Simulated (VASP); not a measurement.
OSZICAR of a VASP run on TiS₂ (1T layered):

**OSZICAR**
```
       N       E                     dE             d eps       ncg     rms          rms(c)
DAV:   1     0.208197479073E+03    0.20820E+03   -0.11994E+04  3200   0.153E+03
DAV:   2    -0.165225633539E+01   -0.20985E+03   -0.20821E+03  3448   0.388E+02
DAV:   3    -0.228555431382E+02   -0.21203E+02   -0.21119E+02  5000   0.110E+02
DAV:   4    -0.234350468238E+02   -0.57950E+00   -0.57930E+00  4008   0.187E+01
DAV:   5    -0.234556285342E+02   -0.20582E-01   -0.20581E-01  5160   0.315E+00    0.153E+01
DAV:   6    -0.209685446270E+02    0.24871E+01   -0.40809E+01  4368   0.523E+01    0.113E+01
DAV:   7    -0.201312400577E+02    0.83730E+00   -0.20905E+01  4576   0.328E+01    0.600E+00
DAV:   8    -0.199387969044E+02    0.19244E+00   -0.39942E+00  4056   0.159E+01    0.290E+00
DAV:   9    -0.198720431080E+02    0.66754E-01   -0.51373E-01  4208   0.579E+00    0.624E-01
DAV:  10    -0.198719291392E+02    0.11397E-03   -0.18977E-02  3640   0.124E+00    0.358E-01
DAV:  11    -0.198748508164E+02   -0.29217E-02   -0.16252E-02  4952   0.919E-01    0.342E-01
DAV:  12    -0.198722556767E+02    0.25951E-02   -0.11290E-02  4744   0.744E-01    0.647E-02
DAV:  13    -0.198723641529E+02   -0.10848E-03   -0.17333E-04  3624   0.118E-01    0.418E-02
DAV:  14    -0.198722505993E+02    0.11355E-03   -0.13221E-04  5040   0.840E-02    0.101E-02
DAV:  15    -0.198722454571E+02    0.51422E-05   -0.33508E-06  3440   0.144E-02    0.674E-03
DAV:  16    -0.198722335672E+02    0.11890E-04   -0.31603E-06  4944   0.114E-02    0.284E-03
DAV:  17    -0.198722331737E+02    0.39356E-06   -0.72797E-08  2224   0.218E-03    0.251E-03
DAV:  18    -0.198722341906E+02   -0.10169E-05   -0.22160E-08  2240   0.121E-03    0.939E-04
DAV:  19    -0.198722349944E+02   -0.80383E-06   -0.15890E-08  2080   0.762E-04    0.206E-04
DAV:  20    -0.198722352649E+02   -0.27046E-06   -0.29491E-09  1800   0.430E-04    0.432E-05
DAV:  21    -0.198722353341E+02   -0.69194E-07   -0.81735E-10  1864   0.208E-04
   1 F= -.21105639E+02 E0= -.21105639E+02  d E =0.000000E+00
```

**Question.** Which electronic solver shows in the log?

**Answer.** It is blocked Davidson (ALGO = Normal, or the opening steps of other solvers). The INCAR had ALGO = Normal.

**Question.** Can the final energy be trusted as converged?

**Answer.** The run converged. It stopped with EDIFF = 1E-7, NELM = 100 (PBE GGA with D3 dispersion (Becke-Johnson damping), plane waves, VASP's PBE PAW potentials (set 64)).

The compound is TiS2 in the 1T layered structure. It was relaxed first, which changed the volume by -6 %.
